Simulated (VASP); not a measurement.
# Ca5In in VASP: relaxation of the atoms with PBE

Aim: the relaxation of the atoms of Ca5In with PBE.

All numbers are computed with VASP 6.6.1; they aren't measurements. Logs are shortened: lines on timing, memory, paths and dates and some standing lists are left out, and cuts for length are marked.

### Step 1. The cell of the first run

The cell holds a slab with vacuum, 6 atoms: a = 3.946 Å, b = 3.946 Å, c = 30.160 Å, α = 90.00°, β = 90.00°, γ = 90.00°.

### Step 2. Relaxation of the atoms, PBE

The input, INCAR:

```
PREC = Accurate
ENCUT = 520
EDIFF = 1E-6
ISMEAR = -1
SIGMA = 0.1
LREAL = F
LASPH = T
NELM = 60
ALGO = Normal
ISIF = 2
LWAVE = F
LCHARG = F
LDIPOL = T
IDIPOL = 3
DIPOL = 0.5 0.5 0.509
GGA = PE
IBRION = 2
NSW = 80
EDIFFG = -0.01
KPAR = 4
```

The input, KPOINTS:

```
regular mesh
0
Gamma
  8 8 1
```

The input, POSCAR:

```
Ca5In
1.0
    3.9456558390      0.0000000000      0.0000000000
    0.0000000000      3.9456558390      0.0000000000
    0.0000000000      0.0000000000     30.1600000000
Ca In
5 1
Selective dynamics
Direct
    0.0000000000      0.0000000000      0.2751989390  F F F
    0.5000000000      0.5000000000      0.3677055703  F F F
    0.0000000000      0.0000000000      0.4602122016  F F F
    0.5000000000      0.5000000000      0.5527188329  T T T
    0.0000000000      0.0000000000      0.6452254642  T T T
    0.0000000000      0.0000000000      0.7506631300  T T T
```

Potentials or basis: VASP PAW PBE potentials, release 64 (Ca_sv, In_d).

On the command line:

```console
cat potpaw_PBE.64/Ca_sv/POTCAR potpaw_PBE.64/In_d/POTCAR > POTCAR
mpirun -np 4 vasp_std > vasp.out
```

OUTCAR:

```text
PREC = Accurate
   ENCUT = 520
   EDIFF = 1E-6
   ISMEAR = -1
   LREAL = F
   LASPH = T
   NELM = 60
   ISIF = 2
   GGA = PE
   IBRION = 2
   NSW = 80
   EDIFFG = -0.01

 ion  position               nearest neighbor table
   1  0.000  0.000  0.275-
   2  0.500  0.500  0.368-
   3  0.000  0.000  0.460-
   4  0.500  0.500  0.553-
   5  0.000  0.000  0.645-   6 3.18
   6  0.000  0.000  0.751-   5 3.18

  LATTYP: Found a simple tetragonal cell.
 ALAT       =     3.9456558390
 C/A-ratio  =     7.6438496490

  Lattice vectors:

 A1 = (   3.9456558390,   0.0000000000,   0.0000000000)
 A2 = (   0.0000000000,   3.9456558390,   0.0000000000)
 A3 = (   0.0000000000,   0.0000000000,  30.1600000000)

Analysis of symmetry for initial positions (statically):
=====================================================================
 Subroutine PRICEL returns:
 Original cell was already a primitive cell.

 Routine SETGRP: Setting up the symmetry group for a
 simple tetragonal supercell.

 Subroutine GETGRP returns: Found  8 space group operations
 (whereof  8 operations were pure point group operations)
 out of a pool of 16 trial point group operations.

The static configuration has the point symmetry C_4v.

Analysis of symmetry for dynamics (positions and initial velocities):
=====================================================================
 Subroutine PRICEL returns:
 Original cell was already a primitive cell.

 Routine SETGRP: Setting up the symmetry group for a
 simple tetragonal supercell.

 Subroutine GETGRP returns: Found  8 space group operations
 (whereof  8 operations were pure point group operations)
 out of a pool of 16 trial point group operations.

The dynamic configuration has the point symmetry C_4v.

Analysis of constrained symmetry for selective dynamics:
=====================================================================
 Subroutine PRICEL returns:
 Original cell was already a primitive cell.

 Routine SETGRP: Setting up the symmetry group for a
 simple tetragonal supercell.

 Subroutine GETGRP returns: Found  8 space group operations
 (whereof  8 operations were pure point group operations)
 out of a pool of 16 trial point group operations.

The constrained configuration has the point symmetry C_4v.

 Subroutine INISYM returns: Found  8 space group operations
 (whereof  8 operations are pure point group operations),
 and found     1 'primitive' translations

----------------------------------------------------------------------------------------

                                     Primitive cell

  volume of cell :     469.5369

  direct lattice vectors                    reciprocal lattice vectors
     3.945655839  0.000000000  0.000000000     0.253443291  0.000000000  0.000000000
     0.000000000  3.945655839  0.000000000     0.000000000  0.253443291  0.000000000
     0.000000000  0.000000000 30.160000000     0.000000000  0.000000000  0.033156499

  length of vectors
     3.945655839  3.945655839 30.160000000     0.253443291  0.253443291  0.033156499

  position of ions in fractional coordinates (direct lattice)
     0.000000000  0.000000000  0.275198939
     0.500000000  0.500000000  0.367705570
     0.000000000  0.000000000  0.460212202
     0.500000000  0.500000000  0.552718833
     0.000000000  0.000000000  0.645225464
     0.000000000  0.000000000  0.750663130

  ion indices of the primitive-cell ions
   primitive index   ion index
                 1           1
                 2           2
                 3           3
                 4           4
                 5           5
                 6           6

----------------------------------------------------------------------------------------

 KPOINTS: regular mesh

Automatic generation of k-mesh.
 Grid dimensions read from file:
 generate k-points for:    8    8    1

 Generating k-lattice:

  Cartesian coordinates                     Fractional coordinates (reciprocal lattice)
     0.031680411  0.000000000  0.000000000     0.125000000  0.000000000  0.000000000
     0.000000000  0.031680411  0.000000000     0.000000000  0.125000000  0.000000000
     0.000000000  0.000000000  0.033156499     0.000000000  0.000000000  1.000000000

  Length of vectors
     0.031680411  0.031680411  0.033156499

  Shift w.r.t. Gamma in fractional coordinates (k-lattice)
     0.000000000  0.000000000  0.000000000

 Subroutine IBZKPT returns following result:
 ===========================================

 Found     15 irreducible k-points:

 Following reciprocal coordinates:
            Coordinates               Weight
  0.000000  0.000000  0.000000      1.000000
  0.125000  0.000000  0.000000      4.000000
  0.250000  0.000000  0.000000      4.000000
  0.375000  0.000000  0.000000      4.000000
  0.500000  0.000000  0.000000      2.000000
  0.125000  0.125000  0.000000      4.000000
  0.250000  0.125000  0.000000      8.000000
  0.375000  0.125000  0.000000      8.000000
  0.500000  0.125000  0.000000      4.000000
  0.250000  0.250000  0.000000      4.000000
  0.375000  0.250000  0.000000      8.000000
  0.500000  0.250000  0.000000      4.000000
  0.375000  0.375000  0.000000      4.000000
  0.500000  0.375000  0.000000      4.000000
  0.500000  0.500000  0.000000      1.000000
   k-points           NKPTS =     15   k-points in BZ     NKDIM =     15   number of bands    NBANDS=     37
   number of dos      NEDOS =    301   number of ions     NIONS =      6
   total plane-waves  NPLWV = 201600
   dimension x,y,z NGX =    30 NGY =   30 NGZ =  224
   dimension x,y,z NGXF=    60 NGYF=   60 NGZF=  448
   ions per type =               5   1
   NGX,Y,Z   is equivalent  to a cutoff of  12.64, 12.64, 12.35 a.u.
   NGXF,Y,Z  is equivalent  to a cutoff of  25.28, 25.28, 24.69 a.u.
 SYSTEM =  unknown system
   PREC   = accura    normal or accurate (medium, high low for compatibility)
   ISTART =      0    job   : 0-new  1-cont  2-samecut
   ICHARG =      2    charge: 1-file 2-atom 10-const
   ISPIN  =      1    spin polarized calculation?
   LNONCOLLINEAR =      F non collinear calculations
   LSORBIT =      F    spin-orbit coupling
   LASPH  =      T    aspherical Exc in radial PAW
   ENCUT  =  520.0 eV  38.22 Ry    6.18 a.u.   7.34  7.34 56.08*2*pi/ulx,y,z
   NELM   =     60;   NELMIN=  2; NELMDL= -5     # of ELM steps
   EDIFF  = 0.1E-05   stopping-criterion for ELM
   LREAL  =      F    real-space projection
   EDIFFG = -.1E-01   stopping-criterion for IOM
   NSW    =     80    number of steps for IOM
   IBRION =      2    ionic relax: 0-MD 1-quasi-New 2-CG
   NFREE  =      1    steps in history (QN), initial steepest desc. (CG)
   ISIF   =      2    stress and relaxation
   ISYM   =      2    0-nonsym 1-usesym 2-fastsym
   POTIM  = 0.5000    time-step for ionic-motion
   TEBEG  =    0.0;   TEEND  =   0.0 temperature during run
   PSTRESS=    0.0 pullay stress
   NELECT =      63.0000    total number of electrons
   NUPDOWN=      -1.0000    fix difference up-down
   EMIN   =  10.00;   EMAX   =-10.00  energy-range for DOS
   EFERMI =   0.00;   METHOD = LEGACY
   ISMEAR =    -1;   SIGMA  =   0.10  broadening in eV -4-tet -1-fermi 0-gaus
   EFERMI_NEDOS =   21; number of points for ismear=-14 and -15
   IALGO  =     38    algorithm
   IMIX   =      4    mixing-type and parameters
     AMIX     =   0.40;   BMIX     =  1.00
     AMIX_MAG =   1.60;   BMIX_MAG =  1.00
  volume/ion in A,a.u.               =      78.26       528.10
  Fermi-wavevector in a.u.,A,eV,Ry     =   0.838105  1.583789  9.557004  0.702420
  Thomas-Fermi vector in A             =   1.952105
   LORBIT       =      0    0 simple, 1 ext, 2 COOP (PROOUT), +10 PAW based schemes
   GGA     = PE    functional components
   LHFCALC =     F    Hartree Fock is set to
   AEXX    =    0.0000 exact exchange contribution
   IVDW    =     0    specifies the selected vdW correction
   LEPSILON=     F    determine dielectric tensor
   LRPA    =     F    only Hartree local field effects (RPA)
 conjugate gradient relaxation of ions
 non-spin polarized calculation
  energy-cutoff  :      520.00
  volume of cell :      469.54
 maximum number of plane-waves:     12761
 NGX is ok and might be reduce to    30
   NGX = 15   NGY = 15   NGZ =113

 dipolmoment           0.000000      0.000000     -0.030721 electrons x Angstroem

--------------------------------------- Ionic step        1  -------------------------------------------

 number of electron      63.0000001 magnetization

 Free energy of the ion-electron system (eV)
  ---------------------------------------------------
  ext. energy  EPLUGINS =         0.00000000
  ---------------------------------------------------
  free energy    TOTEN  =       -10.83033914 eV

  energy without entropy =      -10.59071790  energy(sigma->0) =      -10.71052852

------------------------ aborting loop because EDIFF is reached ----------------------------------------

  FORCE on cell =-STRESS in cart. coord.  units (eV):
  Direction    XX          YY          ZZ          XY          YZ          ZX
  --------------------------------------------------------------------------------------
  -------------------------------------------------------------------------------------
  Total       -2.7856554     -2.7856554     -0.1817347      0.0000000      0.0000000      0.0000000
  in kB       -9.5053528     -9.5053528     -0.6201244      0.0000000      0.0000000      0.0000000
  external PRESSURE =      -6.5436100 kB  Pullay stress =       0.0000000 kB
[... 305 lines left out ...]
  energy  without entropy=      -10.6007476528  energy(sigma->0) =      -10.72115058

--------------------------------------- Ionic step        9  -------------------------------------------

 number of electron      62.9999999 magnetization

 dipolmoment           0.000000      0.000000      0.077895 electrons x Angstroem

 Free energy of the ion-electron system (eV)
  ---------------------------------------------------
  ext. energy  EPLUGINS =         0.00000000
  ---------------------------------------------------
  free energy    TOTEN  =       -10.84159509 eV

  energy without entropy =      -10.60081485  energy(sigma->0) =      -10.72120497

 E-fermi :  -0.2185     XC(G=0):  -4.8619

 val. band max:       -0.2209743805   @ k =   0.3750   0.0000   0.0000
 cond. band min:      -0.2039812154   @ k =   0.5000   0.2500   0.0000
 fundamental gap:      0.0169931650
 Fermi energy:        -0.2184783887

 k-point     1 :       0.0000    0.0000    0.0000
  band No.  band energies     occupation
      1     -42.8748      2.00000
      2     -42.5322      2.00000
      3     -42.2708      2.00000
      4     -42.2411      2.00000
      5     -42.2161      2.00000
      6     -23.8983      2.00000
[... 589 lines left out ...]
     36       0.3851      0.00477
     37       0.3851      0.00477

------------------------ aborting loop because EDIFF is reached ----------------------------------------

 vacuum level on the upper side and lower side of the slab       (xc-potential included)         0.253        -0.633

  FORCE on cell =-STRESS in cart. coord.  units (eV):
  Direction    XX          YY          ZZ          XY          YZ          ZX
  --------------------------------------------------------------------------------------
  -------------------------------------------------------------------------------------
  Total       -2.6961971     -2.6961971     -0.6168731      0.0000000     -0.0000000      0.0000000
  in kB       -9.2000984     -9.2000984     -2.1049253      0.0000000     -0.0000000      0.0000000
  external PRESSURE =      -6.8350407 kB  Pullay stress =       0.0000000 kB

 VOLUME and BASIS-vectors are now :
 -----------------------------------------------------------------------------
  energy-cutoff  :      520.00
  volume of cell :      469.54
      direct lattice vectors                 reciprocal lattice vectors
     3.945655839  0.000000000  0.000000000     0.253443291  0.000000000  0.000000000
     0.000000000  3.945655839  0.000000000     0.000000000  0.253443291  0.000000000
     0.000000000  0.000000000 30.160000000     0.000000000  0.000000000  0.033156499
[... 12 lines left out ...]
  FREE ENERGIE OF THE ION-ELECTRON SYSTEM (eV)
  ---------------------------------------------------
  free  energy   TOTEN  =       -10.8415950916 eV

  energy  without entropy=      -10.6008148474  energy(sigma->0) =      -10.72120497

 reached required accuracy - stopping structural energy minimisation

 vacuum level on the upper side and lower side of the slab         3.284         2.381
```

Wall time 27 min (4 MPI ranks of AMD EPYC 7R43 (Zen 3), shared host); peak memory 0.63 GiB.

Results:

```yaml
Free_energy: -10.8416 eV
Energy_gained_by_relaxing: 1.9 meV/atom
Ionic_steps: 9
Band_gap_on_the_k_mesh: zero (an odd number of electrons rules out a gap without spin polarisation)
```

The path:
| step | energy change (eV) | largest force on free atoms (eV/Å) | pressure (GPa) |
| --- | --- | --- | --- |
| 1 | 0.0000 | 0.2038 | -0.65 |
| 2 | -0.0031 | 0.1657 | -0.66 |
| 3 | -0.0090 | 0.0608 | -0.67 |
| 4 | -0.0071 | 0.1172 | -0.68 |
| 5 | -0.0102 | 0.0647 | -0.68 |
| 6 | -0.0102 | 0.0629 | -0.68 |
| 7 | -0.0106 | 0.0510 | -0.68 |
| 8 | -0.0112 | 0.0137 | -0.68 |
| 9 | -0.0113 | 0.0082 | -0.68 |

Final structure:
```
Ca In
1.0
     3.94566    0.00000    0.00000
     0.00000    3.94566    0.00000
     0.00000    0.00000   30.16000
Ca In
5 1
Cartesian
  0.0000 0.0000 8.3000
  1.9728 1.9728 11.0900
  0.0000 0.0000 13.8800
  1.9728 1.9728 16.6354
  0.0000 3.9457 19.3981
  0.0000 3.9457 22.7024
```

Caveat: spin-orbit coupling is left out, which moves the levels of the heavy elements.
